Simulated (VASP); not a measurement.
# ZnCo (F-43m) in VASP: notebook

Runs on ZnCo. Level: PBEsol. Tasks: single point, relaxation of cell and atoms.

Everything below comes from runs of VASP 6.6.1. Logs are shortened: lines on timing, memory, paths and dates and some standing lists are left out, and cuts for length are marked.

**1. The cell of the first run**

The structure is cubic, space group F-43m (No. 216). Conventional cell: a = 5.276 Å, b = 5.276 Å, c = 5.276 Å, α = 90.00°, β = 90.00°, γ = 90.00°. Within 3.0 Å of Zn (site symmetry -43m) lie 4 Co at 2.28 Å. Within 3.0 Å of Co (site symmetry -43m) lie 4 Zn at 2.28 Å.

**2. Single point, PBEsol, collinear spin, ferromagnetic start**

File INCAR:

```
SYSTEM = ZnCo
PREC = Accurate
ENCUT = 600
EDIFF = 1E-6
ISMEAR = 1
SIGMA = 0.05
LREAL = .FALSE.
LASPH = .TRUE.
NELM = 200
ALGO = Normal
ISIF = 2
LWAVE = .FALSE.
LCHARG = .TRUE.
ISPIN = 2
MAGMOM = 0 2.5
LORBIT = 11
LMAXMIX = 4
GGA = PS
LELF = .TRUE.
LVHAR = .TRUE.
NBANDS = 22
GGA_COMPAT = .FALSE.
```

File KPOINTS:

```
regular mesh
0
G
  7 7 7
  0 0 0
```

File POSCAR:

```
ZnCo
1.0
    0.0000000000      2.6381293606      2.6381293606
    2.6381293606      0.0000000000      2.6381293606
    2.6381293606      2.6381293606      0.0000000000
Zn Co
1 1
Direct
    0.0000000000      0.0000000000      0.0000000000
    0.2500000000      0.2500000000      0.2500000000
```

Potentials or basis: VASP PAW PBE potentials, release 64 (Zn, Co).

On the command line:

```bash
cat potpaw_PBE.64/Zn/POTCAR potpaw_PBE.64/Co/POTCAR > POTCAR
mpirun -np 1 vasp_std > vasp.out
```

OUTCAR:

```text
SYSTEM = ZnCo
   PREC = Accurate
   ENCUT = 600
   EDIFF = 1E-6
   ISMEAR = 1
   LREAL = .FALSE.
   LASPH = .TRUE.
   NELM = 200
   ISIF = 2
   ISPIN = 2
   LORBIT = 11
   GGA = PS

 ion  position               nearest neighbor table
   1  0.000  0.000  0.000-   2 2.28   2 2.28   2 2.28   2 2.28
   2  0.250  0.250  0.250-   1 2.28   1 2.28   1 2.28   1 2.28

  LATTYP: Found a face centered cubic cell.
 ALAT       =     5.2762587212

  Lattice vectors:

 A1 = (   0.0000000000,   2.6381293606,   2.6381293606)
 A2 = (   2.6381293606,   0.0000000000,   2.6381293606)
 A3 = (   2.6381293606,   2.6381293606,   0.0000000000)

Analysis of symmetry for initial positions (statically):
=====================================================================
 Subroutine PRICEL returns:
 Original cell was already a primitive cell.

 Routine SETGRP: Setting up the symmetry group for a
 face centered cubic supercell.

 Subroutine GETGRP returns: Found 24 space group operations
 (whereof 24 operations were pure point group operations)
 out of a pool of 48 trial point group operations.

The static configuration has the point symmetry T_d .

Analysis of symmetry for dynamics (positions and initial velocities):
=====================================================================
 Subroutine PRICEL returns:
 Original cell was already a primitive cell.

 Routine SETGRP: Setting up the symmetry group for a
 face centered cubic supercell.

 Subroutine GETGRP returns: Found 24 space group operations
 (whereof 24 operations were pure point group operations)
 out of a pool of 48 trial point group operations.

The dynamic configuration has the point symmetry T_d .

Analysis of structural, dynamic, and magnetic symmetry:
=====================================================================
 Subroutine PRICEL returns:
 Original cell was already a primitive cell.

 Routine SETGRP: Setting up the symmetry group for a
 face centered cubic supercell.

 Subroutine GETGRP returns: Found 24 space group operations
 (whereof 24 operations were pure point group operations)
 out of a pool of 48 trial point group operations.

The overall configuration has the point symmetry T_d .

 Subroutine INISYM returns: Found 24 space group operations
 (whereof 24 operations are pure point group operations),
 and found     1 'primitive' translations

[... 110 lines left out ...]
  volume/ion in A,a.u.               =      18.36       123.90
  Fermi-wavevector in a.u.,A,eV,Ry     =   1.358861  2.567876 25.123218  1.846504
  Thomas-Fermi vector in A             =   2.485659
   LORBIT       =     11    0 simple, 1 ext, 2 COOP (PROOUT), +10 PAW based schemes
   GGA     = PS    functional components
   LHFCALC =     F    Hartree Fock is set to
   AEXX    =    0.0000 exact exchange contribution
   IVDW    =     0    specifies the selected vdW correction
   LEPSILON=     F    determine dielectric tensor
   LRPA    =     F    only Hartree local field effects (RPA)
 spin polarized calculation
 Methfessel and Paxton  Order N= 1 SIGMA  =   0.05
  energy-cutoff  :      600.00
  volume of cell :       36.72
 maximum number of plane-waves:      1243
 NGX is ok and might be reduce to    30
   NGX = 15   NGY = 15   NGZ = 15

 number of electron      20.9999982 magnetization       1.3275164

 Free energy of the ion-electron system (eV)
  ---------------------------------------------------
  ext. energy  EPLUGINS =         0.00000000
  ---------------------------------------------------
  free energy    TOTEN  =        -6.44204820 eV

  energy without entropy =       -6.44201947  energy(sigma->0) =       -6.44203862

 E-fermi :   2.4730     XC(G=0): -10.4706

 val. band max:        2.4623396060   @ k =   0.2857   0.0000   0.0000
 cond. band min:       2.4761896065   @ k =   0.1429   0.0000   0.0000
 fundamental gap:      0.0138500004
 Fermi energy:         2.4730453645

 spin component 1

 k-point     1 :       0.0000    0.0000    0.0000
  band No.  band energies     occupation
      1      -4.8151      1.00000
      2      -4.4432      1.00000
      3      -4.4432      1.00000
      4      -4.4432      1.00000
      5      -4.3349      1.00000
      6      -4.3349      1.00000
[... 489 lines left out ...]
     21      24.0150      0.00000
     22      24.4400      0.00000
 Fermi energy:         2.4730453645

 spin component 2

 k-point     1 :       0.0000    0.0000    0.0000
  band No.  band energies     occupation
      1      -4.7915      1.00000
      2      -4.4139      1.00000
      3      -4.4139      1.00000
      4      -4.4139      1.00000
      5      -4.3073      1.00000
      6      -4.3073      1.00000
[... 489 lines left out ...]
     21      24.0828      0.00000
     22      24.5126      0.00000

------------------------ aborting loop because EDIFF is reached ----------------------------------------

  FORCE on cell =-STRESS in cart. coord.  units (eV):
  Direction    XX          YY          ZZ          XY          YZ          ZX
  --------------------------------------------------------------------------------------
  -------------------------------------------------------------------------------------
  Total        0.0623097      0.0623097      0.0623097      0.0000000      0.0000000      0.0000000
  in kB        2.7186171      2.7186171      2.7186171      0.0000000      0.0000000      0.0000000
  external PRESSURE =       2.7186171 kB  Pullay stress =       0.0000000 kB

 VOLUME and BASIS-vectors are now :
 -----------------------------------------------------------------------------
  energy-cutoff  :      600.00
  volume of cell :       36.72
      direct lattice vectors                 reciprocal lattice vectors
     0.000000000  2.638129361  2.638129361    -0.189528234  0.189528234  0.189528234
     2.638129361  0.000000000  2.638129361     0.189528234 -0.189528234  0.189528234
     2.638129361  2.638129361  0.000000000     0.189528234  0.189528234 -0.189528234

 POSITION                                       TOTAL-FORCE (eV/Angst)
 -----------------------------------------------------------------------------------
      0.00000      0.00000      0.00000        -0.000000     -0.000000     -0.000000
      1.31906      1.31906      1.31906         0.000000      0.000000      0.000000
 -----------------------------------------------------------------------------------
    total drift:                                0.000000      0.000000      0.000000

  FREE ENERGIE OF THE ION-ELECTRON SYSTEM (eV)
  ---------------------------------------------------
  free  energy   TOTEN  =        -6.4420481985 eV

  energy  without entropy=       -6.4420194700  energy(sigma->0) =       -6.44203862

 total charge

# of ion       s       p       d       tot
------------------------------------------
    1        0.752   0.452   9.725  10.929
    2        0.437   0.258   7.383   8.078
--------------------------------------------------
tot          1.189   0.710  17.108  19.007

 magnetization (x)

# of ion       s       p       d       tot
------------------------------------------
    1       -0.019  -0.040   0.027  -0.032
    2        0.029  -0.006   1.369   1.392
--------------------------------------------------
tot          0.009  -0.046   1.396   1.359
```

OSZICAR:

```text
N       E                     dE             d eps       ncg     rms          rms(c)
DAV:   1     0.120108324649E+03    0.12011E+03   -0.10387E+04  1784   0.136E+03
DAV:   2     0.633864236628E+00   -0.11947E+03   -0.11154E+03  1778   0.263E+02
DAV:   3    -0.726360797723E+01   -0.78975E+01   -0.77924E+01  2048   0.701E+01
DAV:   4    -0.736639926542E+01   -0.10279E+00   -0.10274E+00  1976   0.806E+00
DAV:   5    -0.736870932528E+01   -0.23101E-02   -0.23100E-02  2102   0.114E+00    0.101E+01
DAV:   6    -0.101580949714E+02   -0.27894E+01   -0.17849E+01  2054   0.569E+01    0.216E+01
DAV:   7    -0.642936304790E+01    0.37287E+01   -0.10033E+01  2042   0.763E+01    0.256E+00
DAV:   8    -0.644700599864E+01   -0.17643E-01   -0.30332E-01  2018   0.483E+00    0.134E+00
DAV:   9    -0.644323688580E+01    0.37691E-02   -0.66154E-03  2490   0.711E-01    0.755E-01
DAV:  10    -0.644200721707E+01    0.12297E-02   -0.87516E-04  2472   0.305E-01    0.164E-01
DAV:  11    -0.644203907220E+01   -0.31855E-04   -0.37889E-04  2090   0.257E-01    0.390E-02
DAV:  12    -0.644204846347E+01   -0.93913E-05   -0.30169E-05  2000   0.402E-02    0.182E-02
DAV:  13    -0.644204819855E+01    0.26492E-06   -0.29350E-06  1750   0.171E-02
   1 F= -.64420482E+01 E0= -.64420386E+01  d E =-.287286E-04  mag=     1.3262
```

stdout:

```text
POSCAR found type information on POSCAR ZnCo
 POSCAR found :  2 types and       2 ions
 scaLAPACK will be used
 -----------------------------------------------------------------------------
|                                                                             |
|                                                                             |
|     You enforced a specific xc type in the INCAR file but a different       |
|     I HOPE YOU KNOW WHAT YOU ARE DOING!                                     |
|                                                                             |
 -----------------------------------------------------------------------------

 LDA part: xc-table for (Slater+PW92), standard interpolation
 POSCAR, INCAR and KPOINTS ok, starting setup
 FFT: planning ... GRIDC
 FFT: planning ... GRID_SOFT
 FFT: planning ... GRID
 WAVECAR not read
 entering main loop
```

Wall time 32 s (1 thread of Intel Xeon Platinum 8488C (Sapphire Rapids), shared host); peak memory 0.2 GiB.

What came out:

| Quantity | Value |
| --- | --- |
| Free energy | -6.4420 eV |
| Pressure | 0.3 GPa |
| Net moment | 1.33 μB per cell |
| Site moments | Zn -0.03; Co +1.39 μB |
| Valence electrons inside the program's atomic spheres | Zn 10.93; Co 8.08 |

Caveat: the PAW data sets were made with another functional, which shifts forces and pressure a little.

**3. Relaxation of cell and atoms, PBEsol, collinear spin, ferromagnetic start**

This run uses another cell than the first one, of 19.57 Å³/atom.

File INCAR:

```
SYSTEM = ZnCo
PREC = Accurate
ENCUT = 600
EDIFF = 1E-7
ISMEAR = 1
SIGMA = 0.05
LREAL = .FALSE.
LASPH = .TRUE.
NELM = 200
ALGO = Normal
ISIF = 3
LWAVE = .FALSE.
LCHARG = .FALSE.
ISPIN = 2
MAGMOM = 0 2.5
LORBIT = 11
LMAXMIX = 4
GGA = PS
IBRION = 2
NSW = 80
EDIFFG = -0.03
GGA_COMPAT = .FALSE.
NELMIN = 4
```

KPOINTS is that of step 2.

File POSCAR:

```
ZnCo
1.0
    0.0000000000      2.6950000000      2.6950000000
    2.6950000000      0.0000000000      2.6950000000
    2.6950000000      2.6950000000      0.0000000000
Zn Co
1 1
Direct
    0.0000000000      0.0000000000      0.0000000000
    0.2500000000      0.2500000000      0.2500000000
```

Potentials or basis: VASP PAW PBE potentials, release 64 (Zn, Co).

On the command line:

```bash
cat potpaw_PBE.64/Zn/POTCAR potpaw_PBE.64/Co/POTCAR > POTCAR
mpirun -np 1 vasp_std > vasp.out
```

Run time: 51 s. Hardware: 1 thread of Intel Xeon Platinum 8488C (Sapphire Rapids), shared host; peak memory 0.2 GiB.

It converged, with:

| Quantity | Value |
| --- | --- |
| Free energy | -6.4430 eV |
| Relaxed volume | 18.49 Å³/atom |
| Relaxed cell | a = 3.739 Å, b = 3.739 Å, c = 3.739 Å, α = 60.00°, β = 60.00°, γ = 60.00° |
| Space group after relaxing (to 0.1 Å) | F-43m (No. 216) |
| Energy gained by relaxing | 11.6 meV/atom |
| Ionic steps | 2 |
| Pressure after relaxing | -0.2 GPa |
| Net moment | 1.32 μB per cell |
| Site moments | Zn -0.03; Co +1.39 μB |
| Valence electrons inside the program's atomic spheres | Zn 10.92; Co 8.07 |

The path:
```tsv
step	energy change (eV)	largest force (eV/Å)	pressure (GPa)	volume (Å³)
1	0.0000	0.0000	-3.20	39.15
2	-0.0232	0.0000	-0.23	36.98
```

Final structure:
```
Zn Co
1.0
     0.00000    2.64422    2.64422
     2.64422    0.00000    2.64422
     2.64422    2.64422    0.00000
Zn Co
1 1
Direct
  0.00000 0.00000 0.00000
  0.25000 0.25000 0.25000
```

Levels at points of the mesh, in eV from the Fermi level:
Spin up:
```csv
k point,band 7,band 8,band 9,band 10,band 11,band 12,band 13,band 14,band 15
"(0.00, 0.00, 0.00)",-1.93,-1.93,-1.93,-1.44,-1.44,9.19,9.19,9.19,10.16
```
Spin down:
```csv
k point,band 6,band 7,band 8,band 9,band 10,band 11,band 12,band 13,band 14,band 15
"(0.00, 0.00, 0.00)",-6.77,-0.91,-0.91,-0.91,0.03,0.03,9.40,9.40,9.40,10.32
```

Caveat: the PAW data sets were made with another functional, which shifts forces and pressure a little.
